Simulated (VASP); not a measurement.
PdIn (CsCl type): the formation energy from VASP (plane waves, PAW) at several levels of theory. The references are the elements' solids at the same level; no temperature or zero-point terms are added.

```json
[
 {"level": "LDA", "formation energy (eV/atom)": "-0.545"},
 {"level": "PBE", "formation energy (eV/atom)": "-0.486"},
 {"level": "PBEsol", "formation energy (eV/atom)": "-0.529"},
 {"level": "r2SCAN", "formation energy (eV/atom)": "-0.562"}
]
```

The cell of the LDA run:

```
CELL_PARAMETERS angstrom
      3.21793     0.00000     0.00000
      0.00000     3.21793     0.00000
      0.00000     0.00000     3.21793
ATOMIC_POSITIONS crystal
  In 0.50000 0.50000 0.50000
  Pd 0.00000 0.00000 0.00000
```

Only levels that ran to the end are used. Left out are those held back, those with too coarse a band path, GW runs whose mesh misses a band edge, hybrids' fits of cells that aren't cubic and levels without matching references; a question may draw on a part of the rest.
